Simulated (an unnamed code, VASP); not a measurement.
# Cu2Os (Cu-Os-Cu stack, (100) layers) in two plane-wave programs, part 2 of 2

Aim: how closely do two programs agree when they are given the same cell, functional and k mesh? The cell is taken from a series of runs on this material, whose earlier steps may have relaxed, scaled, displaced or heated it; both programs get it as it stands.

VASP 6.6.1 and the unnamed code.

So far: The starting structure; VASP: zone-centre phonons, PBE.

## (3) the unnamed code: zone-centre phonons, PBE

Level of this step: the unnamed code beside VASP: Kohn-Sham DFT, plane waves, PBE (unnamed code).

The unnamed code runs on its PAW soft_1 files.

The same cell, functional, mesh and smearing now go to the unnamed code, which takes its cutoff from its data sets.

Input file input.yaml:

```yaml
crystal:
  lattice:
    - [2.5644139365, 0.0, 0.0]
    - [0.0, 2.5644139365, 0.0]
    - [0.0, 0.0, 31.4635181842]
  atoms:
    - { symbol: Cu, position: [0.0, 0.0, 0.1741756883] }
    - { symbol: Os, position: [0.5, 0.5, 0.2356977359] }
    - { symbol: Cu, position: [0.0, 0.0, 0.2972197835] }
  periodic: [true, true, false]
kpoints:
  mp_grid: { grid: [6, 6, 1] }
hamiltonian:
  xc: pbe
  pseudopotentials: { kind: paw, paw: { folder: soft_1 } }
scf:
  occupations: { method: methfessel_paxton, width: 0.2 }
output:
  eigenvalues: true
phonons:
  method: dfpt
  qmesh: [2, 2, 1]
  temperatures: { t_max: 1000, t_step: 50 }
  qpath:
    path: [[0.0, 0.0, 0.0], [0.0, 0.5, 0.0], [0.5, 0.5, 0.0], [0.0, 0.0, 0.0]]
    npoints: 10
```

Started as:

```sh
$ dft run input.yaml --threads 4 --pin off --max-ram 12288MiB --backend cpu --events-out ev --progress --plain --runs-dir out
```

Numbers of over 12 decimals in the logs are rounded to 6 here.

The program printed:

```text
Warning: crystal.symmetry: narrowed to the stabiliser of the run's FFT grids — unitary ops 16 → 8. A phonons.method: dfpt run fills in the rows of the dynamical matrix that it does not solve by its symmetry operations, which is exact only for operations that map its FFT grids onto themselves: filled in by any other, the frequencies could depend on the order in which like atoms are typed, or, by more than the grids' own error, on where the crystal sits among the grids' points. Excluded: 8 operations. The run can therefore solve more perturbations, solve them on more k-points, or both, and cost more. [rest of the remark cut]
Engine: dft, aarch64-unknown-linux-gnu
Pseudopotentials: kind: paw
Pseudopotential: Cu, paw, valence charge 19, recommended cutoff 420 eV (normal), soft_1/Cu.paw
Pseudopotential: Os, paw, valence charge 16, recommended cutoff 420 eV (normal), soft_1/Os.paw
Functional definition: PBE
  parameter kappa = 0.804
  parameter beta = 0.066725
  exchange = pbe_x(kappa = kappa, mu = beta*pi^2/3)
  correlation = pbe_c(beta = beta)
Crystal: 3 atoms, lattice volume = 206.911 Å³
Basis set: ecut = 420 eV, 4077 PW (Γ), exchange–correlation on 36×36×432 points (8 copies of the dense FFT grid, shifted against one another)
Bands: 33, of which v1, the nominal top of the filled ones, is band 27 counted from 1 (26 counted from 0)
Symmetry: 16 space group operations
k-points: 10 of 36 (irreducible under 8 space group operations)
Non-local potential: Cu, projectors of the file, l = 0: 3, l = 1: 2, l = 2: 3, l = 3: 1
Non-local potential: Os, projectors of the file, l = 0: 3, l = 1: 2, l = 2: 2, l = 3: 1
PAW form: soft (Blöchl's): semilocal exchange-correlation on the pseudo side does not see the compensation charge
PAW one-centre angular grid: Cu, 590 points (default); XC on 64 Gauss nodes
PAW one-centre angular grid: Os, 590 points (default); XC on 64 Gauss nodes
Initial density: superposition of atomic densities (neutral atoms: chi_scale 0, normalization atom)
Initial wavefunctions: pseudopotential atomic-orbital guess
Functional: x = pbe(κ = 0.804, μ = 0.219515), c = pbe(β = 0.066725)
SCF iter   1: F=—  HF=-24638.510098 eV  |F-HF|=—  |Δ(HF+E_count)|=         —  Δρ=1.77e-1  dr2=7.40e1  ethr=3.10e-3  ⟨swp⟩=14.4  Hψ=2487  notcnv=0
preconditioner: auto → LDOS  [metal: Δε(μ)=0.003 eV  Ē_g=6.544 eV  σ=0.200 eV  W_gap=0.01  n_scr=20 (ndim 8)  ℏωp=14.1 eV  f_vac=0.761  D(μ)=7.45/eV (n_scr^D=52)  β→1.0]
SCF iter   2: F=—  HF=-24637.863149 eV  |F-HF|=—  |Δ(HF+E_count)|=   6.47e-1  S|Δr|=    0.00e0  Δρ=9.70e-2  dr2=2.35e1  ethr=3.10e-3  ⟨swp⟩=4.0  Hψ=1025  notcnv=0  defer=5
SCF iter   3: F=—  HF=-24634.189473 eV  |F-HF|=—  |Δ(HF+E_count)|=    3.67e0  S|Δr|=    0.00e0  Δρ=5.03e-2  dr2=5.54e0  ethr=3.10e-3  ⟨swp⟩=3.3  Hψ=933  notcnv=0  defer=7
SCF iter   4: F=—  HF=-24633.633828 eV  |F-HF|=—  |Δ(HF+E_count)|=   5.56e-1  S|Δr|=    0.00e0  Δρ=2.72e-2  dr2=1.63e0  ethr=3.10e-3  ⟨swp⟩=2.9  Hψ=729  notcnv=0  defer=5
SCF iter   5: F=—  HF=-24633.644173 eV  |F-HF|=—  |Δ(HF+E_count)|=   1.03e-2  S|Δr|=    0.00e0  Δρ=1.36e-2  dr2=2.98e-1  ethr=3.02e-3  ⟨swp⟩=3.0  Hψ=476  notcnv=0  defer=5
SCF iter   6: F=—  HF=-24633.690633 eV  |F-HF|=—  |Δ(HF+E_count)|=   4.65e-2  S|Δr|=    0.00e0  Δρ=4.11e-3  dr2=1.71e-2  ethr=5.51e-4  ⟨swp⟩=3.0  Hψ=668  notcnv=0  defer=5
SCF iter   7: F=—  HF=-24633.701862 eV  |F-HF|=—  |Δ(HF+E_count)|=   1.12e-2  S|Δr|=    0.00e0  Δρ=1.79e-3  dr2=3.56e-3  ethr=3.17e-5  ⟨swp⟩=3.2  Hψ=728  notcnv=0  defer=5
SCF iter   8: F=—  HF=-24633.701961 eV  |F-HF|=—  |Δ(HF+E_count)|=   9.93e-5  S|Δr|=    0.00e0  Δρ=6.73e-4  dr2=4.05e-4  ethr=6.59e-6  ⟨swp⟩=3.2  Hψ=637  notcnv=0  defer=5
SCF iter   9: F=—  HF=-24633.702423 eV  |F-HF|=—  |Δ(HF+E_count)|=   4.61e-4  S|Δr|=    0.00e0  Δρ=3.34e-4  dr2=1.66e-4  ethr=7.50e-7  ⟨swp⟩=3.6  Hψ=711  notcnv=0  defer=5
SCF iter  10: F=—  HF=-24633.702476 eV  |F-HF|=—  |Δ(HF+E_count)|=   5.38e-5  S|Δr|=    0.00e0  Δρ=9.44e-5  dr2=1.36e-5  ethr=3.08e-7  ⟨swp⟩=2.1  Hψ=454  notcnv=0  defer=5
SCF iter  11: F=—  HF=-24633.702488 eV  |F-HF|=—  |Δ(HF+E_count)|=   1.20e-5  S|Δr|=    0.00e0  Δρ=4.87e-5  dr2=2.34e-6  ethr=2.51e-8  ⟨swp⟩=3.0  Hψ=673  notcnv=0  defer=5
SCF iter  12: F=—  HF=-24633.702613 eV  |F-HF|=—  |Δ(HF+E_count)|=   1.24e-4  S|Δr|=    0.00e0  Δρ=1.72e-5  dr2=1.00e-6  ethr=4.34e-9  ⟨swp⟩=3.1  Hψ=638  notcnv=0  defer=5
SCF iter  13: F=—  HF=-24633.702614 eV  |F-HF|=—  |Δ(HF+E_count)|=   1.35e-6  S|Δr|=    0.00e0  Δρ=7.32e-6  dr2=7.97e-8  ethr=1.86e-9  ⟨swp⟩=1.7  Hψ=426  notcnv=0  defer=5
SCF iter  14: F=—  HF=-24633.702614 eV  |F-HF|=—  |Δ(HF+E_count)|=   2.02e-7  S|Δr|=    0.00e0  Δρ=2.73e-6  dr2=8.56e-9  ethr=1.48e-10  ⟨swp⟩=3.3  Hψ=691  notcnv=0  defer=5
SCF iter  15: F=—  HF=-24633.702614 eV  |F-HF|=—  |Δ(HF+E_count)|=   1.79e-8  S|Δr|=    0.00e0  Δρ=1.39e-6  dr2=2.46e-9  ethr=1.59e-11  ⟨swp⟩=3.4  Hψ=741  notcnv=0  defer=5
SCF iter  16: F=—  HF=-24633.702614 eV  |F-HF|=—  |Δ(HF+E_count)|=   8.70e-9  S|Δr|=    0.00e0  Δρ=5.15e-7  dr2=3.11e-10  ethr=4.55e-12  ⟨swp⟩=3.2  Hψ=566  notcnv=0  defer=5
SCF iter  17: F=—  HF=-24633.702614 eV  |F-HF|=—  |Δ(HF+E_count)|=   5.67e-9  S|Δr|=    0.00e0  Δρ=1.59e-7  dr2=2.81e-11  ethr=1.00e-12  ⟨swp⟩=3.0  Hψ=620  notcnv=0  defer=5
SCF iter  18: F=-24633.702614 eV  HF=-24633.702614 eV  |F-HF|=9.75e-10  |Δ(HF+E_count)|=   1.59e-9  S|Δr|=    0.00e0  Δρ=6.48e-8  dr2=3.69e-12  ethr=1.00e-12  ⟨swp⟩=25.4  Hψ=2709  notcnv=0
SCF 1 converged in 18 iterations: F = -24633.702614 eV  dr2 = 3.69e-12
  greatest PAW one-centre occupation: 1.000 electrons in one spin orbital (limit 2), on the Os atom at site 1 (counted from 0), in its partial waves of l = 0
phonons: the bands overlap, so this run is a metal and interpolates without the dipole-dipole term. If the crystal is really an insulator or semiconductor, its LO-TO splitting is missing
NSCF: frozen V_eff on 10 k-points
WARN: eigensolver did not converge (k=2): 1 band(s) unlocked after 2 eigensolves, warm-restarted (20 sweeps on the last) at ethr=2.75e-12 eV (storage-precision floor; scheduled 1.00e-12 eV) (lowest unlocked band 32, counted from 0; max residual 1.76e-3 eV among the unlocked bands, 1.76e-3 eV over every band; other slots of this pass that fall short are told together in one closing line; warning suppressed until the next SCF loop or pass starts)
WARN: eigensolver did not converge in 4 slots of this pass, the one above among them; of largest residual over every band (k=2): 1 band(s) unlocked (lowest unlocked band 32, counted from 0; max residual 1.76e-3 eV among the unlocked bands, 1.76e-3 eV over every band); of lowest unlocked band (k=2): band 32
NSCF: frozen V_eff on 16 k-points
DFPT response loops at q = (0, 0, 0) (fractional): preconditioner auto → none (partly filled bands, converged f_vac=0.761); β = 0.50; Broyden in place of MSR1
NSCF: frozen V_eff on 32 k-points
DFPT response loops at q = (0, -0.5, 0) (fractional): mixed as the last ones told, above
NSCF: frozen V_eff on 32 k-points
DFPT response loops at q = (-0.5, -0.5, 0) (fractional): mixed as the last ones told, above
SCF converged after 18 iterations
Stability not checked: this state was not tested for a lower state beside it, because cold or Methfessel-Paxton smearing, or corrected tetrahedra, fill the levels in a way that the test cannot read (fill_not_monotonic; see scf.lower_state_search)
Free energy (F): -24633.702614 eV
Harris-Foulkes:  -24633.702614 eV  (|F-HF|=9.75e-10)
Internal energy: -24633.668233 eV  (E = F + TS)
E sigma→0 (E₀):  -24633.694019 eV
Entropy (-TS):   -0.034381 eV (-11.460 meV/atom)
Fermi energy:    -4.667297 eV
Step filling:    the computed levels leave a gap of 0.0255 eV = 0.1 smearing widths at the electron count; against every level under it full and every level over it empty, smearing changes F+E_penalty+E_count by -20.917 meV and its σ→0 estimate by -12.321 meV
--- Per-component energies (eV) ---
  E_band       = -2075.603500
  E_kinetic    = 1013.070363
  E_local      = -249341.925158  (includes V_loc(G=0)·N_el)
  E_nonlocal   = 1982.288289
  E_hartree    = 123214.655183
  E_xc         = -368.781301
  E_vxc        = -420.183975  (∫ρ·V_xc dr)
  E_paw        = -12680.466160  (= ΣΔE_a)
  E_vpaw       = -1738.166044  (= ΣTr[D̂ρ^β])
  E_aug_tail   = 0.002394  (compensation charges beyond the density's cutoff)
  E_ewald      = 111547.488156
  E_smearing   = -0.034381  (= −TS)
  E_closure    = -0.000000  (closes the sum)
  Σ components = -24633.702614   (vs F -24633.702614, Δ=0.00e0)
--- Band table (eV; the first three rows and the last of 10) ---
  k-point 0: bands = [... 23 lower, -6.7767, -6.4252, -6.4051, -5.2213, -4.0098, -4.0098, -3.8259, -2.4909, ... 2 higher]
  k-point 1: bands = [... 23 lower, -6.6887, -6.5721, -6.5697, -5.4342, -4.3653, -3.8917, -3.3941, -1.9012, ... 2 higher]
  k-point 2: bands = [... 23 lower, -6.8409, -6.7235, -5.5262, -5.5247, -4.7222, -3.6819, -2.6242, -0.1323, ... 2 higher]
  k-point 9: bands = [... 23 lower, -5.9714, -5.9712, -4.1673, -1.1016, -1.1016, -0.1346, 2.5164, 2.5164, ... 2 higher]
--- Phonons (Γ-DFPT): 6 representative perturbations + reference (Σ response iterations 33) ---
  ASR residual: 1.509e-4 → 0.000e0 eV/Å²; symmetrization residual: 9.948e-6 eV/Å²
  The last average, over the group as it would stand without the narrowing to the FFT grids, took up to 3.723e-6 eV/Å² of the zone centre's force constants
  ASR residual per site (eV/Å²): 4.15e-5 1.51e-4 4.58e-5
  Γ frequencies (cm⁻¹): 0.00 0.00 0.00 97.40 97.40 121.13 121.13 158.36 193.26
--- Phonons (arbitrary-q DFPT): 3 irreducible q on the 2×2×1 mesh ---
  q = [0.0000, 0.0000, 0.0000] (star 1, of the zone-centre solve; hermiticity 1.90e-6, symmetrization 4.10e-13, taken by the last average 3.56e-7): -0.00 0.00 0.00 97.40 97.40 121.13 121.13 158.36 193.26
  q = [0.0000, -0.5000, 0.0000] (star 2, 9 solved perturbations on 16 of 36 k-point pairs; hermiticity 4.35e-7, symmetrization 8.52e-10, taken by the last average 8.27e-8): -257.41 -218.65 -140.44 88.19 95.43 162.78 176.36 191.46 193.60
  q = [-0.5000, -0.5000, 0.0000] (star 1, 6 solved perturbations in 78 linear systems a pass and spin channel, the states on 16 of 36 k-point pairs; hermiticity 3.16e-7, symmetrization 7.14e-10, taken by the last average 7.18e-8): -346.74 -346.74 -277.13 154.59 161.80 176.91 176.91 188.20 188.20
  sum rule: each row above includes the acoustic sum rule's correction from the zone centre's row sums; it moved no ω² by more than (0.46 cm⁻¹)²
  mesh force constants: q→R imaginary residual 5.06e-18; ASR residual 1.509e-4 → 0.000e0 eV/Å²; symmetrization residual 1.421e-14 eV/Å²
  interpolated dispersion: 31 rows × 9 modes
  density of states and harmonic sums: on the 24×24×1 q-mesh, interpolated from the force constants of a 2×2×1 supercell (no non-analytic term)
  largest difference from the sums on the solved wave vectors: F 1.16e-2 eV, S 1.25e-5 and C_V 9.64e-6 eV/K
  zero-point energy: 0.056824 eV/cell   skipped modes (ω ≤ 0): 273, of them read as no rigid motion or as one in doubt: 270 (2.995e0 modes/cell left out, lowest -346.74 cm⁻¹)   left out of the sums: 3.33e-1 of the cell's modes: C_V's classical limit lies that fraction below 3 k_B per atom; for a crystal, a wire or a layer, F and S can be off by more, and a phonons.interpolated_qmesh denser along its periods is the remedy for the sampling
```

Elapsed: 68 s, on 4 threads of Arm Neoverse V2, shared host; peak memory 0.86 GiB.

## (4) Comparison

Known differences besides the potentials themselves: the unnamed code cuts the interaction across the vacuum, VASP repeats the sheet without a dipole correction; VASP's run holds the zone centre alone; the data sets hold 54 valence electrons in the unnamed code (on its PAW soft_1 files) and 30 in VASP; the cutoff is 420 eV in the unnamed code and 600 eV in VASP. Total energies have different zeros and are not compared.

Compared:

| quantity | unnamed code | VASP | difference |
| --- | --- | --- | --- |
| optical mode 1 to 2 (cm⁻¹) | 97.4 | 94.6 | +2.96 % |
| optical mode 3 to 4 (cm⁻¹) | 121.1 | 119.6 | +1.25 % |
| optical mode 5 (cm⁻¹) | 158.4 | 160.8 | -1.53 % |
| optical mode 6 (cm⁻¹) | 193.3 | 194.3 | -0.51 % |

Modes are paired by rising frequency, not by their patterns, so a pair may set unlike modes beside each other; they are those without the splitting of longitudinal modes. Where the cell holds vacuum, a pressure given here is an average over it and none of the material.

## (5) Outcome

```
r.m.s. difference of the optical zone-centre modes, each program's sorted by frequency (zone-centre phonons, PBE) : 2.1 cm⁻¹
difference in optical mode 1 to 2 (zone-centre phonons, PBE)                                                      : +3.0 %
```

In words: The r.m.s. difference of the optical zone-centre modes, each program's sorted by frequency is 2.1 cm⁻¹ (zone-centre phonons, PBE). The data sets hold unlike numbers of valence electrons (54 in the unnamed code and 30 in VASP), so part of the differences may come from the potentials. Among the rows given in per cent, the largest difference of the zone-centre phonons, PBE pair is in optical mode 1 to 2, +3.0 %. Such differences can come from data sets, numerical settings and the points named under the comparisons, not from the functional's error against experiment.

[Lines on the potential files, build, host, timing and source positions are cut from VASP's logs without a mark.]

[Logs are printed without paths, hosts, clocks, repeated set-up lines and the standing remarks that a program may print on its own settings, such as how far it seeks lower states.]

[Hosts, paths, dates, database ids (printed as entryN), source tags and the programs' standing remarks are cut or masked in the printed files.]

[VASP runs that did not converge can be left out without a line of their own.]
